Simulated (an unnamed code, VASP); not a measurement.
# TiPb3: VASP beside the unnamed code

Aim: how closely do two programs agree when they are given the same cell, functional and k mesh? The cell is invented: As first built, before any earlier steps moved the atoms (in the runner's words): it takes the Pb structure with some of its atoms replaced by other elements, volume scaled by an estimate. It may not be a known or stable phase. The cell is taken from a series of VASP runs on this material, whose earlier steps may have relaxed, scaled or displaced it; both programs get it as it stands.

Program: the unnamed code. Level of theory: plane waves, with VASP 6.6.1 beside it; single point at PBE and single point at PBE, spin-orbit coupling. Results are calculated unless marked as measured.

**1. The structure**

It takes space group P-6m2 (No. 187, hexagonal). Conventional cell: a = 3.397 Å, b = 3.397 Å, c = 10.762 Å, α = 90.00°, β = 90.00°, γ = 120.00°. Pb has 12 Pb at 3.40 to 3.60 Å nearest. Nearest to Pb lie 3 Ti at 3.07 Å and 9 Pb at 3.40 to 3.60 Å. Ti has 6 Pb at 3.07 Å and 6 Ti at 3.40 Å nearest. As first built, before any earlier steps moved the atoms (in the runner's words): sites of the Pb structure (space group 194) filled with other elements, volume scaled by an estimate. Farther neighbours are not listed.

Structure file:

```cif
data_structure
_symmetry_space_group_name_H-M 'P 1'
_symmetry_Int_Tables_number 1
_cell_length_a 3.3968
_cell_length_b 3.3968
_cell_length_c 10.7616
_cell_angle_alpha 90.000
_cell_angle_beta 90.000
_cell_angle_gamma 120.000
_cell_volume 107.53
loop_
_atom_site_label
_atom_site_type_symbol
_atom_site_fract_x
_atom_site_fract_y
_atom_site_fract_z
_atom_site_occupancy
Pb1 Pb 0.00000 0.00000 0.00000 1
Pb2 Pb 0.33333 0.66667 0.71951 1
Pb3 Pb 0.33333 0.66667 0.28049 1
Ti4 Ti 0.00000 0.00000 0.50000 1
```

**2. The unnamed code: single point, PBE**

The unnamed code runs on its default PAW (the set named soft_2) files.

With cell and atoms fixed, the geometry can't cause a difference; cores, projectors, grids and the points listed under the comparison can.

input.yaml

```yaml
crystal:
  lattice:
    - [3.3967984255, -4.8e-09, 0.0]
    - [-1.698399723, 2.9417141268, 0.0]
    - [0.0, 0.0, 10.7615851698]
  atoms:
    - { symbol: Pb, position: [0.0, 0.0, 0.0] }
    - { symbol: Pb, position: [0.33333333, 0.66666667, 0.7195089383] }
    - { symbol: Pb, position: [0.33333333, 0.66666667, 0.2804910617] }
    - { symbol: Ti, position: [0.0, 0.0, 0.5] }
hamiltonian:
  xc: pbe
  pseudopotentials: { kind: paw }
kpoints:
  mp_grid: { grid: [7, 7, 2] }
scf:
  occupations: { method: fermi_dirac, width: 0.05 }
  n_extra_bands: 5
output:
  forces: true
  stress: true
  eigenvalues: true
  write_density: true
  write_potential: true
  elf: true
  volumetric_format: npy
```

Command:

```sh
$ dft run input.yaml --threads 2 --pin off --max-ram 4608MiB --backend cpu --events-out ev --progress --plain --runs-dir out
```

Numbers of over 12 decimals in the logs are rounded to 6 here.

Output:

```text
Warning: the atoms were moved onto the symmetric positions of the space group found under crystal.symmetry.tolerance 1.0e-5 (fractional; no operation is sought that the atoms, as they stand in a round, miss by more than twice it, and no atom is moved by as much as it), and the run uses the moved positions. Before a round's move an operation carried an atom to 1.70e-8 Å from where it should land, the largest such dist [...]
scf.n_extra_bands = 5 over 27 filled bands (N_el = 54.0): the run solves 32 bands
Engine: dft, aarch64-unknown-linux-gnu
Pseudopotentials: kind: paw
Pseudopotential: Pb, paw, valence charge 14, recommended cutoff 420 eV (normal), Pb.paw
Pseudopotential: Ti, paw, valence charge 12, recommended cutoff 420 eV (normal), Ti.paw
Functional definition: PBE
  parameter kappa = 0.804
  parameter beta = 0.066725
  exchange = pbe_x(kappa = kappa, mu = beta*pi^2/3)
  correlation = pbe_c(beta = beta)
Crystal: 4 atoms, lattice volume = 107.534 Å³
Basis set: ecut = 420 eV, 2123 PW (Γ), exchange–correlation on 48×48×144 points (8 copies of the dense FFT grid, shifted against one another)
Bands: 32, of which v1, the nominal top of the filled ones, is band 27 counted from 1 (26 counted from 0)
Symmetry: 12 space group operations
Space group: P-6m2 (ITA 187), of the structure as read, at distance tolerance 4.8e-5 Å
k-points: 16 of 98 (time reversal used)
Non-local potential: Pb, projectors of the file, l = 0: 2, l = 1: 2, l = 2: 2, l = 3: 2
Non-local potential: Ti, projectors of the file, l = 0: 3, l = 1: 2, l = 2: 3, l = 3: 1
PAW form: soft (Blöchl's): semilocal exchange-correlation on the pseudo side does not see the compensation charge
PAW one-centre angular grid: Pb, 590 points (default); XC on 64 Gauss nodes
PAW one-centre angular grid: Ti, 590 points (default); XC on 64 Gauss nodes
Initial density: superposition of atomic densities (neutral atoms: chi_scale 0, normalization atom), corrected by the library's trained network
Initial wavefunctions: pseudopotential atomic-orbital guess
Functional: x = pbe(κ = 0.804, μ = 0.219515), c = pbe(β = 0.066725)
SCF iter   1: F=—  HF=-38218.231555 eV  |F-HF|=—  |Δ(HF+E_count)|=         —  Δρ=1.95e-3  dr2=2.27e-2  ethr=1.77e-3  ⟨swp⟩=6.8  Hψ=2282  notcnv=0
preconditioner: auto → Kerker (q_TF=auto, 2.432 Å⁻¹)  [metal: Δε(μ)=0.005 eV  Ē_g=13.775 eV  σ=0.050 eV  W_gap=0.03  n_scr=26 (ndim 8)  ℏωp=24.3 eV  f_vac=0.000  D(μ)=4.85/eV (n_scr^D=50)]
SCF iter   2: F=—  HF=-38218.232260 eV  |F-HF|=—  |Δ(HF+E_count)|=   7.06e-4  Δρ=1.22e-3  dr2=9.09e-3  ethr=4.20e-5  ⟨swp⟩=1.6  Hψ=666  notcnv=0
SCF iter   3: F=—  HF=-38218.231910 eV  |F-HF|=—  |Δ(HF+E_count)|=   3.51e-4  Δρ=2.15e-4  dr2=1.37e-4  ethr=1.68e-5  ⟨swp⟩=1.8  Hψ=540  notcnv=0
SCF iter   4: F=—  HF=-38218.231910 eV  |F-HF|=—  |Δ(HF+E_count)|=   4.61e-7  Δρ=8.47e-5  dr2=9.12e-6  ethr=2.53e-7  ⟨swp⟩=2.2  Hψ=665  notcnv=0
SCF iter   5: F=—  HF=-38218.231952 eV  |F-HF|=—  |Δ(HF+E_count)|=   4.21e-5  Δρ=2.01e-5  dr2=7.45e-7  ethr=1.69e-8  ⟨swp⟩=2.2  Hψ=706  notcnv=0
SCF iter   6: F=—  HF=-38218.231952 eV  |F-HF|=—  |Δ(HF+E_count)|=   6.80e-8  Δρ=8.43e-6  dr2=3.06e-7  ethr=1.85e-10  ⟨swp⟩=11.3  Hψ=3887  notcnv=0
SCF iter   7: F=-38218.231952 eV  HF=-38218.231952 eV  |F-HF|=3.83e-9  |Δ(HF+E_count)|=   7.55e-9  Δρ=1.97e-6  dr2=9.03e-9  ethr=1.85e-10  ⟨swp⟩=7.0  Hψ=3117  notcnv=0
SCF 1 converged in 7 iterations: F = -38218.231952 eV  dr2 = 9.03e-9
  greatest PAW one-centre occupation: 0.999 electrons in one spin orbital (limit 2), on the Ti atom at site 3 (counted from 0), in its partial waves of l = 0
SCF converged after 7 iterations
Free energy (F): -38218.231952 eV
Harris-Foulkes:  -38218.231952 eV  (|F-HF|=3.83e-9)
Internal energy: -38218.193694 eV  (E = F + TS)
E sigma→0 (E₀):  -38218.212823 eV
Entropy (-TS):   -0.038258 eV (-9.565 meV/atom)
Fermi energy:    11.413337 eV
--- Per-component energies (eV) ---
  E_band       = -271.957584
  E_kinetic    = 1139.155805
  E_local      = -3993.667799  (includes V_loc(G=0)·N_el)
  E_nonlocal   = 1058.817381
  E_hartree    = 1611.187017
  E_xc         = -758.307768
  E_vxc        = -517.752399  (∫ρ·V_xc dr)
  E_paw        = -32267.855545  (= ΣΔE_a)
  E_vpaw       = -1180.886407  (= ΣTr[D̂ρ^β])
  E_aug_tail   = 0.000273  (compensation charges beyond the density's cutoff)
  E_ewald      = -5007.523057
  E_smearing   = -0.038258  (= −TS)
  E_closure    = 0.000000  (closes the sum)
  Σ components = -38218.231952   (vs F -38218.231952, Δ=0.00e0)
--- Forces (eV/Å), atoms counted from 1 ---
  atom   1  Pb    -0.00000000     0.00000000     0.00000000
  atom   2  Pb    -0.00000000     0.00000000    -0.01221399
  atom   3  Pb    -0.00000000     0.00000000     0.01221399
  atom   4  Ti    -0.00000000     0.00000000     0.00000000
  max |Σ_I F_I| component: 2.87e-16 eV/Å
--- Stress (GPa, compression-positive) ---
        0.164312       0.000000      -0.000000
        0.000000       0.164312      -0.000000
       -0.000000      -0.000000       0.184486
  P = ⅓ Tr σ = 0.1710 GPa (1.710 kbar)
--- Band table (eV; the first three rows and the last of 16) ---
  k-point 0: bands = [... 23 lower, 7.8810, 11.2715, 11.9449, 11.9449, 12.6299, 12.6299, 14.0591, 16.8646, ... 1 higher]
  k-point 1: bands = [... 23 lower, 10.1865, 10.3996, 11.9450, 11.9450, 12.6298, 12.6298, 12.8585, 18.2962, ... 1 higher]
  k-point 2: bands = [... 23 lower, 8.2320, 11.4173, 11.6535, 12.1595, 12.3772, 12.5256, 14.3267, 15.1927, ... 1 higher]
  k-point 15: bands = [... 23 lower, 9.0345, 9.1953, 10.0814, 10.3840, 10.4166, 11.0323, 11.9978, 12.1385, ... 1 higher]
```

Elapsed: 6.6 s, on 2 threads of Arm Neoverse N1, shared host; peak memory 0.36 GiB.

Reading the cycles: dr2 is the Hartree energy of the density residual (eV), the measure of convergence; HF is the Harris–Foulkes estimate of the energy, which meets the free energy F at convergence.

The run ends at a pressure of 0.17 GPa, with forces up to 0.012 eV/Å.

**3. VASP: single point, PBE**

The same cell, functional, mesh and smearing now go to VASP, with its own data sets and cutoff.

Lines of VASP's logs that name or quote its potential files are left out.

INCAR

```
SYSTEM = TiPb3
PREC = Accurate
ENCUT = 400
EDIFF = 1E-06
NELM = 100
ISMEAR = -1
SIGMA = 0.05
LREAL = .FALSE.
ALGO = Normal
GGA = PE
LORBIT = 11
LWAVE = .FALSE.
LCHARG = .TRUE.
ISIF = 2
LELF = .TRUE.
LVHAR = .TRUE.
```

POSCAR

```
TiPb3
1.0
    3.3967984255     -0.0000000048      0.0000000000
   -1.6983997230      2.9417141268      0.0000000000
    0.0000000000      0.0000000000     10.7615851698
Pb Ti
3 1
Direct
    0.0000000000      0.0000000000      0.0000000000
    0.3333333300      0.6666666700      0.7195089383
    0.3333333300      0.6666666700      0.2804910617
    0.0000000000      0.0000000000      0.5000000000
```

KPOINTS

```
Automatic mesh
0
Gamma
7 7 2
0 0 0
```

The projector-augmented-wave data sets are Pb_d and Ti_sv (PBE family, release 64).

Command:

```sh
$ mpirun -np 2 vasp_std
```

Output:

```text
[banner, memory and clock lines left out]
running    2 mpi-ranks, on    1 nodes
 distrk:  each k-point on    2 cores,    1 groups
 distr:  one band on    1 cores,    2 groups

 POSCAR found type information on POSCAR PbTi
 POSCAR found :  2 types and       4 ions
 LDA part: xc-table for (Slater+PW92), standard interpolation
 POSCAR, INCAR and KPOINTS ok, starting setup
 FFT: planning ... GRIDC
 FFT: planning ... GRID_SOFT
 FFT: planning ... GRID
 WAVECAR not read
 entering main loop
       N       E                     dE             d eps       ncg     rms          rms(c)
DAV:   1     0.616726428615E+03    0.61673E+03   -0.23717E+04  1024   0.176E+03
DAV:   2     0.408553679225E+02   -0.57587E+03   -0.56991E+03  1048   0.510E+02
DAV:   3    -0.153078485968E+02   -0.56163E+02   -0.55705E+02  1512   0.194E+02
DAV:   4    -0.192263322757E+02   -0.39185E+01   -0.39044E+01  1584   0.452E+01
DAV:   5    -0.194734554177E+02   -0.24712E+00   -0.24711E+00  1472   0.680E+00    0.812E+00
DAV:   6    -0.200207340123E+02   -0.54728E+00   -0.35868E+01  1464   0.215E+01    0.111E+01
DAV:   7    -0.179165295553E+02    0.21042E+01   -0.20668E+01  1456   0.189E+01    0.223E+00
DAV:   8    -0.178498305253E+02    0.66699E-01   -0.10010E+00  1152   0.580E+00    0.802E-01
DAV:   9    -0.178511755607E+02   -0.13450E-02   -0.25291E-01  1600   0.243E+00    0.962E-01
DAV:  10    -0.178430252668E+02    0.81503E-02   -0.12725E-01  1288   0.169E+00    0.231E-01
DAV:  11    -0.178421053348E+02    0.91993E-03   -0.94466E-03  1304   0.490E-01    0.543E-02
DAV:  12    -0.178421449849E+02   -0.39650E-04   -0.55138E-04  1416   0.133E-01    0.491E-02
DAV:  13    -0.178421217861E+02    0.23199E-04   -0.10918E-04  1376   0.592E-02    0.150E-02
DAV:  14    -0.178421207932E+02    0.99298E-06   -0.68414E-06  1168   0.151E-02
   1 F= -.17842121E+02 E0= -.17823018E+02  d E =-.382060E-01
```

OUTCAR, selected parts (step 3):

```text
ion  position               nearest neighbor table
   1  0.000  0.000  0.000-   2 3.60   3 3.60   2 3.60   3 3.60   2 3.60   3 3.60
   2  0.333  0.667  0.720-   4 3.07   4 3.07   4 3.07   1 3.60   1 3.60   1 3.60
   3  0.333  0.667  0.280-   4 3.07   4 3.07   4 3.07   1 3.60   1 3.60   1 3.60
   4  0.000  0.000  0.500-   2 3.07   3 3.07   2 3.07   3 3.07   2 3.07   3 3.07

  LATTYP: Found a hexagonal cell.
 ALAT       =     3.3967984255
 C/A-ratio  =     3.1681553692

 Subroutine GETGRP returns: Found 12 space group operations
 (whereof 12 operations were pure point group operations)

The static configuration has the point symmetry D_3h.

 Found     16 irreducible k-points:

   k-points           NKPTS =     16   k-points in BZ     NKDIM =     16   number of bands    NBANDS=     32

   dimension x,y,z NGX =    24 NGY =   24 NGZ =   70
   dimension x,y,z NGXF=    48 NGYF=   48 NGZF=  140

   ENCUT  =  400.0 eV  29.40 Ry    5.42 a.u.   5.54  5.54 17.55*2*pi/ulx,y,z

   NELECT =      54.0000    total number of electrons

 k-points in reciprocal lattice and weights: Automatic mesh
   0.00000000  0.00000000  0.00000000       0.010
   0.14285714  0.00000000  0.00000000       0.061
   0.28571429  0.00000000  0.00000000       0.061
   0.42857143  0.00000000  0.00000000       0.061
   0.14285714  0.14285714  0.00000000       0.061
   0.28571429  0.14285714  0.00000000       0.122
   0.42857143  0.14285714  0.00000000       0.061
   0.28571429  0.28571429  0.00000000       0.061
   0.00000000  0.00000000  0.50000000       0.010
[...]
0.42857143  0.14285714  0.50000000       0.061
   0.28571429  0.28571429  0.50000000       0.061

 average (electrostatic) potential at core
       1 -90.1412       2 -89.7405       3 -89.7405       4 -73.8395

 E-fermi :   7.4980

 k-point     1 :       0.0000    0.0000    0.0000
  band No.  band energies     occupation
    ...
     21      -3.0725      2.00000
     22      -2.3065      2.00000
     23       3.9070      2.00000
     24       3.9681      2.00000
     25       7.3577      1.88602
     26       8.0271      0.00005
     27       8.0271      0.00005
     28       8.7080      0.00000
     29       8.7080      0.00000
     30      10.1442      0.00000
    ...

 k-point     2 :       0.1429    0.0000    0.0000
  band No.  band energies     occupation
    ...
     21      -2.7247      2.00000
     22      -1.9603      2.00000
     23       4.2875      2.00000
     24       4.3191      2.00000
     25       7.5033      0.94765
     26       7.7366      0.01680
     27       8.2415      0.00000
     28       8.4567      0.00000
     29       8.6041      0.00000
     30      10.4106      0.00000
    ...

 k-point     3 :       0.2857    0.0000    0.0000
  band No.  band energies     occupation
    ...
     23       5.1794      2.00000
     24       5.2088      2.00000
     25       6.5480      2.00000
     26       7.3170      1.94783
     27       7.4261      1.61675
     28       8.1826      0.00000
     29       8.3561      0.00000
     30       8.7830      0.00000
     31       8.7932      0.00000
     32       9.5211      0.00000

  Total        0.0369936      0.0369936      0.0366561     -0.0000000      0.0000000      0.0000000
  in kB        0.5511760      0.5511761      0.5461476     -0.0000001      0.0000000      0.0000000
  external PRESSURE =       0.5494999 kB  Pullay stress =       0.0000000 kB

  energy-cutoff  :      400.00
  volume of cell :      107.53
      direct lattice vectors                 reciprocal lattice vectors
     3.396798426 -0.000000005  0.000000000     0.294394861  0.169968980  0.000000000
    -1.698399723  2.941714127  0.000000000     0.000000000  0.339937859  0.000000000
     0.000000000  0.000000000 10.761585170     0.000000000  0.000000000  0.092923113

 POSITION                                       TOTAL-FORCE (eV/Angst)
 -----------------------------------------------------------------------------------
      0.00000      0.00000      0.00000        -0.000000      0.000000      0.000000
     -0.00000      1.96114      7.74306        -0.000000     -0.000000     -0.008450
     -0.00000      1.96114      3.01853         0.000000     -0.000000      0.008450
      0.00000      0.00000      5.38079         0.000000      0.000000      0.000000
 -----------------------------------------------------------------------------------
    total drift:                                0.000025     -0.000013     -0.000000

  FREE ENERGIE OF THE ION-ELECTRON SYSTEM (eV)
  ---------------------------------------------------
  free  energy   TOTEN  =       -17.8421207932 eV

  energy  without entropy=      -17.8039148138  energy(sigma->0) =      -17.82301780

 total charge
# of ion       s       p       d       tot
------------------------------------------
    1        1.416   0.704   9.818  11.938
    2        1.343   0.886   9.811  12.039
    3        1.343   0.886   9.811  12.039
    4        2.163   6.054   1.855  10.072
--------------------------------------------------
tot          6.266   8.529  31.294  46.089

[... 3 further parts left out ...]
```

The run ends at a pressure of 0.05 GPa, with forces up to 0.0084 eV/Å.

**4. Side by side**

Known differences besides the potentials themselves: the cutoff is 420 eV in the unnamed code and 400 eV in VASP; VASP leaves aspherical gradient terms in its spheres out (LASPH is not set), the unnamed code keeps them. Total energies have different zeros and are not compared.

The two programs side by side:

```csv
quantity,unnamed code,VASP,difference
pressure (GPa),0.17,0.05,+0.12
```

At this near-relaxed geometry the largest component of a force difference is 4 meV/Å.

(Part 1 of 2 ends here.)

[Lines on the potential files, build, host, timing and source positions are cut from VASP's logs without a mark.]

[Logs are printed without paths, hosts, clocks, repeated set-up lines and the standing remarks that a program may print on its own settings, such as how far it seeks lower states.]

[Hosts, paths, dates, database ids (printed as entryN), source tags and the programs' standing remarks are cut or masked in the printed files.]
